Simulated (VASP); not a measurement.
A cell of NaCl (rock salt) near equilibrium:

```xyz
2
Lattice="0.0000 2.8395 2.8395 2.8395 0.0000 2.8395 2.8395 2.8395 0.0000" Properties=species:S:1:pos:R:3 pbc="T T T"
Na     0.0000     0.0000     0.0000
Cl     2.8395     2.8395     2.8395
```

These are PBE GGA, VASP's PBE PAW potentials (set 64) (plane waves; VASP) values and carry that method's errors.

```csv
run,ΔE (meV/atom),σxx,σyy,σzz,"largest shear component, with its sign (GPa)",gap (eV)
as it is,0.0,0.13,0.13,0.13,0.00,5.03
after one change,0.8,0.14,0.12,0.14,-0.37,4.97
```
Stress is in GPa, positive when the cell is compressed; gaps are those on the k-mesh, and 0.00 means metallic.

Task: Name the change that produced these shifts.
(A) uniaxial strain of +2.0 % along x
(B) uniaxial strain of -1.5 % along x
(C) biaxial strain of -1.0 % in the xy plane
(D) shear strain γ_xz = +3.0 %

Result: D, shear strain γ_xz = +3.0 %

The compound is NaCl in the rock salt structure.
